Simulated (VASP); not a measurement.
# Si (a cell with a defect) in VASP: single point with PBE+D3(BJ)

Aim: the single point of Si (a cell with a defect) with PBE+D3(BJ).

All numbers are computed with VASP 6.6.1; they aren't measurements. Logs are shortened: lines on timing, memory, paths and dates and some standing lists are left out, and cuts for length are marked.

## 1. The cell of the first run

The cell holds a defect, 63 atoms: a = 10.860 Å, b = 10.860 Å, c = 10.860 Å, α = 90.00°, β = 90.00°, γ = 90.00°.

## 2. Single point, PBE+D3(BJ)

INCAR

```
PREC = Accurate ; ENCUT = 520
EDIFF = 1E-6 ; ISMEAR = 0
SIGMA = 0.02 ; LREAL = Auto
LASPH = T ; NELM = 60
ALGO = Normal ; ISIF = 2
LWAVE = F ; LCHARG = F
GGA = PE ; IVDW = 12
NELECT = 254.0 ; NBANDS = 163
```

KPOINTS

```
Automatic mesh
0
Gamma
  1 1 1
```

POSCAR

```
Si
1.0
   10.8600000000      0.0000000000      0.0000000000
    0.0000000000     10.8600000000      0.0000000000
    0.0000000000      0.0000000000     10.8600000000
Si
63
Direct
    0.5078998577      0.0303455695     -0.0314145857
    0.6268922873      0.1291853635      0.1202914329
    0.7582296706      0.2535505873      0.0034845740
    0.8803708496      0.3798657252      0.1297703526
    0.7431295340      0.0014514065      0.2528621065
    0.8739154613      0.1251256282      0.3733418466
   -0.0039154320     -0.0022552790      0.0015400212
    0.1249940052      0.1248473351      0.1185228873
    0.2547601452      0.2289545698     -0.0211572264
    0.3709324788      0.3684521729      0.1183684100
    0.4991345313      0.4977991428     -0.0002089388
    0.6221178198      0.6246489199      0.1240950653
    0.7494146867      0.7493068658      0.0024707246
    0.8716301259      0.8756046425      0.1303901607
    0.2517088415      0.0021281241      0.2453382741
    0.3755274850      0.1245334034      0.3738557400
    0.4991224796      0.2498593951      0.2477387233
    0.6221206900      0.3741593305      0.3745648224
    0.7477040103      0.5022977973      0.2522315431
    0.8750419739      0.6252942310      0.3752284257
    0.4980842388      0.0027063718      0.5041466474
    0.6289612802      0.1231804765      0.6267565238
    0.7494264724      0.2525374788      0.4992299109
    0.8716463186      0.3804461086      0.6255109532
    0.7570356335     -0.0029008914      0.7470356033
    0.8758278204      0.1246979086      0.8746341881
    0.0041851534      0.5007817045     -0.0004297627
    0.1274181067      0.6272627654      0.1232525403
    0.2510185176      0.7526886589     -0.0035546480
    0.3793024849      0.8894267029      0.1090130839
    0.0041796078      0.2496468981      0.2506897929
    0.1273979569      0.3732975054      0.3771992870
    0.2491264340      0.5008885327      0.2508446262
    0.3750143013      0.6275190838      0.3774451163
    0.4978877256      0.7542153364      0.2452838266
    0.6195886653      0.8743588518      0.3772335827
    0.0016509603     -0.0018500832      0.4929509528
    0.1191971912      0.1246294342      0.6230940495
    0.2510208264      0.2465105283      0.5026113126
    0.3793001401      0.3591135855      0.6393182822
    0.4979076212      0.4953811039      0.5041253436
    0.6195947590      0.6273069672      0.6243063475
    0.7483396761      0.7492157645      0.4991409985
    0.8802924165      0.8712940117      0.6212106020
    0.2366359209      0.0253806953      0.7753802322
    0.5078693167      0.2186422073      0.7802474930
    0.6268658236      0.3703203221      0.8791034908
    0.7431074925      0.5028754935      0.7513720375
    0.8738692966      0.6233856533      0.8750496497
    0.0014198819      0.7490481355      0.2507049096
    0.1296677272      0.8740135100      0.3720615052
    0.0014325768      0.5007762355      0.4989816760
    0.1296748722      0.6221579445      0.6239371383
    0.2535164063      0.7573424729      0.5072502527
    0.3697488829      0.8925543923      0.6424921554
   -0.0039301571      0.2516189450      0.7477100433
    0.1249804582      0.3686270866      0.8747585605
    0.2517075465      0.4954210789      0.7520484545
    0.3755291906      0.6239154654      0.8744761890
    0.4980891767      0.7542122322      0.7526648941
    0.6289714066      0.8768215306      0.8731187367
    0.0015838379      0.7429755301      0.7480710573
    0.1191596330      0.8731086322      0.8745605048
```

Potentials or basis: VASP PAW PBE potentials, release 64 (Si).

On the command line:

```bash
cat potpaw_PBE.64/Si/POTCAR > POTCAR
mpirun -np 1 vasp_gam > vasp.out
```

OUTCAR:

```text
PREC = Accurate
   ENCUT = 520
   EDIFF = 1E-6
   ISMEAR = 0
   LREAL = Auto
   LASPH = T
   NELM = 60
   ISIF = 2
   GGA = PE
   IVDW = 12
   NELECT = 254.0
 IVDW          = 12

 ion  position               nearest neighbor table
   1  0.508  0.030  0.969-   2 2.35  61 2.36  30 2.57  46 2.89
   2  0.627  0.129  0.120-   3 2.34   1 2.35  17 2.36   5 2.36
   3  0.758  0.254  0.003-   2 2.34  47 2.34   4 2.35  26 2.36
   4  0.880  0.380  0.130-   3 2.35  27 2.35  31 2.35  19 2.37
   5  0.743  0.001  0.253-  36 2.35   6 2.35  14 2.36   2 2.36
   6  0.874  0.125  0.373-  37 2.35   5 2.35  31 2.37  23 2.37
[... 55 lines left out ...]
  62  0.002  0.743  0.748-  53 2.34  49 2.35  63 2.35  44 2.36
  63  0.119  0.873  0.875-  29 2.35  62 2.35   7 2.35  45 2.35

  LATTYP: Found a simple cubic cell.
 ALAT       =    10.8600000000

  Lattice vectors:

 A1 = (  10.8600000000,   0.0000000000,   0.0000000000)
 A2 = (   0.0000000000,  10.8600000000,   0.0000000000)
 A3 = (   0.0000000000,   0.0000000000,  10.8600000000)

Analysis of symmetry for initial positions (statically):
=====================================================================
 Subroutine PRICEL returns:
 Original cell was already a primitive cell.

 Routine SETGRP: Setting up the symmetry group for a
 simple cubic supercell.

 Subroutine GETGRP returns: Found  1 space group operations
 (whereof  1 operations were pure point group operations)
 out of a pool of 48 trial point group operations.

The static configuration has the point symmetry C_1 .

Analysis of symmetry for dynamics (positions and initial velocities):
=====================================================================
 Subroutine PRICEL returns:
 Original cell was already a primitive cell.

 Routine SETGRP: Setting up the symmetry group for a
 simple cubic supercell.

 Subroutine GETGRP returns: Found  1 space group operations
 (whereof  1 operations were pure point group operations)
 out of a pool of 48 trial point group operations.

The dynamic configuration has the point symmetry C_1 .

 Subroutine INISYM returns: Found  1 space group operations
 (whereof  1 operations are pure point group operations),
 and found     1 'primitive' translations

----------------------------------------------------------------------------------------

                                     Primitive cell

  volume of cell :    1280.8241

  direct lattice vectors                    reciprocal lattice vectors
    10.860000000  0.000000000  0.000000000     0.092081031  0.000000000  0.000000000
     0.000000000 10.860000000  0.000000000     0.000000000  0.092081031  0.000000000
     0.000000000  0.000000000 10.860000000     0.000000000  0.000000000  0.092081031

  length of vectors
    10.860000000 10.860000000 10.860000000     0.092081031  0.092081031  0.092081031

  position of ions in fractional coordinates (direct lattice)
     0.507899858  0.030345569  0.968585414
     0.626892287  0.129185363  0.120291433
     0.758229671  0.253550587  0.003484574
     0.880370850  0.379865725  0.129770353
     0.743129534  0.001451407  0.252862106
     0.873915461  0.125125628  0.373341847
[... 55 lines left out ...]
     0.001583838  0.742975530  0.748071057
     0.119159633  0.873108632  0.874560505

  ion indices of the primitive-cell ions
   primitive index   ion index
                 1           1
                 2           2
                 3           3
                 4           4
                 5           5
                 6           6
[... 55 lines left out ...]
                62          62
                63          63

----------------------------------------------------------------------------------------

 KPOINTS: Automatic mesh

Automatic generation of k-mesh.
 Grid dimensions read from file:
 generate k-points for:    1    1    1

 Generating k-lattice:

  Cartesian coordinates                     Fractional coordinates (reciprocal lattice)
     0.092081031  0.000000000  0.000000000     1.000000000  0.000000000  0.000000000
     0.000000000  0.092081031  0.000000000     0.000000000  1.000000000  0.000000000
     0.000000000  0.000000000  0.092081031     0.000000000  0.000000000  1.000000000

  Length of vectors
     0.092081031  0.092081031  0.092081031

  Shift w.r.t. Gamma in fractional coordinates (k-lattice)
     0.000000000  0.000000000  0.000000000

 Subroutine IBZKPT returns following result:
 ===========================================

 Found      1 irreducible k-points:

 Following reciprocal coordinates:
            Coordinates               Weight
  0.000000  0.000000  0.000000      1.000000
   k-points           NKPTS =      1   k-points in BZ     NKDIM =      1   number of bands    NBANDS=    163
   number of dos      NEDOS =    301   number of ions     NIONS =     63
   total plane-waves  NPLWV = 592704
   dimension x,y,z NGX =    84 NGY =   84 NGZ =   84
   dimension x,y,z NGXF=   168 NGYF=  168 NGZF=  168
   ions per type =              63
   NGX,Y,Z   is equivalent  to a cutoff of  12.86, 12.86, 12.86 a.u.
   NGXF,Y,Z  is equivalent  to a cutoff of  25.72, 25.72, 25.72 a.u.
 SYSTEM =  unknown system
   PREC   = accura    normal or accurate (medium, high low for compatibility)
   ISTART =      0    job   : 0-new  1-cont  2-samecut
   ICHARG =      2    charge: 1-file 2-atom 10-const
   ISPIN  =      1    spin polarized calculation?
   LNONCOLLINEAR =      F non collinear calculations
   LSORBIT =      F    spin-orbit coupling
   LASPH  =      T    aspherical Exc in radial PAW
   ENCUT  =  520.0 eV  38.22 Ry    6.18 a.u.  20.19 20.19 20.19*2*pi/ulx,y,z
   NELM   =     60;   NELMIN=  2; NELMDL= -5     # of ELM steps
   EDIFF  = 0.1E-05   stopping-criterion for ELM
   LREAL  =      T    real-space projection
   EDIFFG = 0.1E-04   stopping-criterion for IOM
   NSW    =      0    number of steps for IOM
   IBRION =     -1    ionic relax: 0-MD 1-quasi-New 2-CG
   NFREE  =      0    steps in history (QN), initial steepest desc. (CG)
   ISIF   =      2    stress and relaxation
   ISYM   =      2    0-nonsym 1-usesym 2-fastsym
   POTIM  = 0.5000    time-step for ionic-motion
   TEBEG  =    0.0;   TEEND  =   0.0 temperature during run
   PSTRESS=    0.0 pullay stress
   NELECT =     254.0000    total number of electrons
   NUPDOWN=      -1.0000    fix difference up-down
   EMIN   =  10.00;   EMAX   =-10.00  energy-range for DOS
   EFERMI =   0.00;   METHOD = LEGACY
   ISMEAR =     0;   SIGMA  =   0.02  broadening in eV -4-tet -1-fermi 0-gaus
   EFERMI_NEDOS =   21; number of points for ismear=-14 and -15
   IALGO  =     38    algorithm
   IMIX   =      4    mixing-type and parameters
     AMIX     =   0.40;   BMIX     =  1.00
     AMIX_MAG =   1.60;   BMIX_MAG =  1.00
  volume/ion in A,a.u.               =      20.33       137.20
  Fermi-wavevector in a.u.,A,eV,Ry     =   0.954677  1.804077 12.400449  0.911407
  Thomas-Fermi vector in A             =   2.083445
   LORBIT       =      0    0 simple, 1 ext, 2 COOP (PROOUT), +10 PAW based schemes
   GGA     = PE    functional components
   LHFCALC =     F    Hartree Fock is set to
   AEXX    =    0.0000 exact exchange contribution
   IVDW    =    12    specifies the selected vdW correction
   LEPSILON=     F    determine dielectric tensor
   LRPA    =     F    only Hartree local field effects (RPA)
 non-spin polarized calculation
 Gauss-broadening in eV      SIGMA  =   0.02
  energy-cutoff  :      520.00
  volume of cell :     1280.82
 maximum number of plane-waves:     17229
 NGX is ok and might be reduce to    84
   NGX = 41   NGY = 41   NGZ = 41

 number of electron     253.9999998 magnetization

 Free energy of the ion-electron system (eV)
  ---------------------------------------------------
  ext. energy  EPLUGINS =         0.00000000
  ---------------------------------------------------
  free energy    TOTEN  =      -319.48947933 eV

  energy without entropy =     -319.48947928  energy(sigma->0) =     -319.48947931

 E-fermi :   6.2734     XC(G=0):  -9.3836

 val. band max:        6.2008957338   @ k =   0.0000   0.0000   0.0000
 cond. band min:       6.3460468360   @ k =   0.0000   0.0000   0.0000
 fundamental gap:      0.1451511022
 Fermi energy:         6.2734488530

 k-point     1 :       0.0000    0.0000    0.0000
  band No.  band energies     occupation
      1      -6.2001      2.00000
      2      -5.1715      2.00000
      3      -5.1680      2.00000
      4      -5.1389      2.00000
      5      -5.1089      2.00000
      6      -5.0901      2.00000
[... 131 lines left out ...]
    138       6.9243      0.00000
    139       6.9312      0.00000
 [bands above 139 left out]

------------------------ aborting loop because EDIFF is reached ----------------------------------------

 Edisp (eV)  -19.95230

 E6    (eV) :   -11.6826

 E8    (eV) :    -8.2697

  FORCE on cell =-STRESS in cart. coord.  units (eV):
  Direction    XX          YY          ZZ          XY          YZ          ZX
  --------------------------------------------------------------------------------------
  -------------------------------------------------------------------------------------
  Total      17.74832     5.59457     5.58740     3.66871     2.79477     3.66634
  in kB      22.20130     6.99823     6.98925     4.58918     3.49597     4.58620
  external pressure =       12.06 kB  Pullay stress =        0.00 kB

 VOLUME and BASIS-vectors are now :
 -----------------------------------------------------------------------------
  energy-cutoff  :      520.00
  volume of cell :     1280.82
      direct lattice vectors                 reciprocal lattice vectors
    10.860000000  0.000000000  0.000000000     0.092081031  0.000000000  0.000000000
     0.000000000 10.860000000  0.000000000     0.000000000  0.092081031  0.000000000
     0.000000000  0.000000000 10.860000000     0.000000000  0.000000000  0.092081031

 POSITION                                       TOTAL-FORCE (eV/Angst)
 -----------------------------------------------------------------------------------
      5.51579      0.32955     10.51884         0.022113     -0.016408      0.018543
      6.80805      1.40295      1.30636         0.000083     -0.005200     -0.006255
      8.23437      2.75356      0.03784        -0.015495      0.001043      0.000920
      9.56083      4.12534      1.40931        -0.005615     -0.006130     -0.004204
      8.07039      0.01576      2.74608         0.006844      0.002779     -0.000119
      9.49072      1.35886      4.05449        -0.005755      0.000828      0.001470
[... 55 lines left out ...]
      0.01720      8.06871      8.12405         0.002974      0.007265      0.005195
      1.29407      9.48196      9.49773         0.000200     -0.005445      0.000698
 -----------------------------------------------------------------------------------
    total drift:                               -0.009376     -0.010810     -0.012795

  FREE ENERGIE OF THE ION-ELECTRON SYSTEM (eV)
  ---------------------------------------------------
  free  energy   TOTEN  =      -339.4417750340 eV

  energy  without entropy=     -339.4417749905  energy(sigma->0) =     -339.44177501
```

Run time: 7.3 min. Hardware: 1 thread of AMD EPYC 7R43 (Zen 3), shared host; peak memory 0.95 GiB.

Results:

```yaml
Free_energy: -339.4418 eV
Largest_force: 0.033 eV/Å
Dispersion_energy_per_atom: -0.317 eV
```

Forces in eV/Å, atoms in the order of the input:
```
Si   0.022 -0.016  0.019
Si   0.000 -0.005 -0.006
Si  -0.015  0.001  0.001
Si  -0.006 -0.006 -0.004
Si   0.007  0.003  0.000
Si  -0.006  0.001  0.001
Si   0.000  0.010  0.003
Si  -0.009 -0.011 -0.003
Si  -0.014 -0.015 -0.013
Si   0.013 -0.006 -0.005
Si   0.000  0.010 -0.001
Si   0.007 -0.006 -0.007
Si  -0.007 -0.008  0.006
Si  -0.003 -0.007 -0.006
Si   0.000  0.004  0.001
Si  -0.002  0.001 -0.005
Si   0.000 -0.002  0.009
Si   0.007 -0.007 -0.005
Si  -0.003 -0.001 -0.002
Si  -0.001 -0.004 -0.003
Si   0.005  0.009  0.002
Si   0.000 -0.004  0.009
Si  -0.008  0.006 -0.007
Si  -0.004 -0.006 -0.005
Si  -0.010  0.002  0.001
Si  -0.001 -0.004 -0.002
Si   0.006  0.010  0.001
Si   0.006 -0.001  0.005
Si  -0.001 -0.001 -0.001
Si  -0.001  0.007 -0.019
Si   0.006  0.002  0.008
Si   0.008  0.005 -0.001
Si  -0.004  0.010  0.009
Si  -0.003 -0.004 -0.005
Si   0.002 -0.001  0.013
Si   0.003 -0.005  0.004
Si   0.001  0.006  0.005
Si   0.001  0.002 -0.003
Si  -0.002 -0.001  0.000
Si  -0.001 -0.020  0.008
Si   0.003  0.013 -0.001
Si   0.004  0.004 -0.005
Si  -0.003  0.003  0.004
Si  -0.003  0.002  0.002
Si  -0.028 -0.002 -0.006
Si   0.021  0.019 -0.015
Si   0.001 -0.007 -0.005
Si   0.008  0.001  0.002
Si  -0.006  0.001  0.002
Si   0.000  0.003  0.006
Si   0.009 -0.004  0.004
Si  -0.001  0.007  0.003
Si   0.007  0.003 -0.004
Si  -0.023 -0.012 -0.011
Si   0.023  0.009  0.011
Si   0.001  0.001  0.006
Si  -0.008 -0.002 -0.010
Si   0.000  0.002  0.002
Si  -0.002 -0.004  0.001
Si   0.004  0.003  0.007
Si  -0.001  0.010 -0.004
Si   0.003  0.007  0.005
Si   0.000 -0.005  0.001
```

Levels at points of the mesh, in eV from the Fermi level:
```
           k point  band 123  band 124  band 125  band 126  band 127  band 128  band 129  band 130  band 131  band 132
(0.00, 0.00, 0.00)     -1.10     -0.85     -0.82     -0.28     -0.07      0.07      0.08      0.13      0.20      0.22
```

Caveat: the k points lie up to 0.58 Å⁻¹ apart; the cell carries a net charge on a neutralising background, which shifts energy and pressure; the cell is charged against a uniform background, so pressure and absolute levels hang on convention.
